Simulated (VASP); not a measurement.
All values below come from PBE GGA, VASP's PBE PAW potentials (set 64) (plane waves; VASP).

VASP ran on this input.

INCAR:
```
SYSTEM=Bi
PREC=Accurate; ENCUT=400; LREAL=.False.
LASPH=.True.; NBANDS=38
EDIFF=1E-6; NELM=100; ALGO=Normal
LMAXMIX=4
ISMEAR=1; SIGMA=0.1
GGA=PE
ISIF=2
LWAVE=.False.; LCHARG=.False.
```

File KPOINTS:
```
Automatic mesh
0
Gamma
9 9 9
0 0 0
```

POSCAR:
```
Bi
1
    4.0758750000    -2.2930430000     0.0000000000
    4.0758750000     2.2930430000     0.0000000000
    2.8602970000     0.0000000000     3.6283500000
Bi
2
Direct
  0.2340000000   0.2340000000   0.2340000000
  0.7717770000   0.7717770000   0.7660000000
```

POTCAR, in this order: Bi_d (PBE.64 set). Program: vasp_std.

**Question.** What will the output report for the number of irreducible k-points (NKPTS), largest plane-wave count, number of space-group operations, FFT grid (NGX, NGY, NGZ)?

**Answer.** 
| Quantity | Result |
|---|---|
| number of irreducible k-points (NKPTS) | 205 |
| largest plane-wave count | 1249 |
| number of space-group operations | 4 |
| FFT grid (NGX, NGY, NGZ) | 32 × 32 × 30 |

The crystal is Bi in a distorted A7 structure: the cell is strained and one atom displaced, which lowers the symmetry from R-3m to C2/m. The cell was not relaxed at this level. The run is one of a series of settings (NBANDS = 38 against the base run), some of them coarse on purpose.
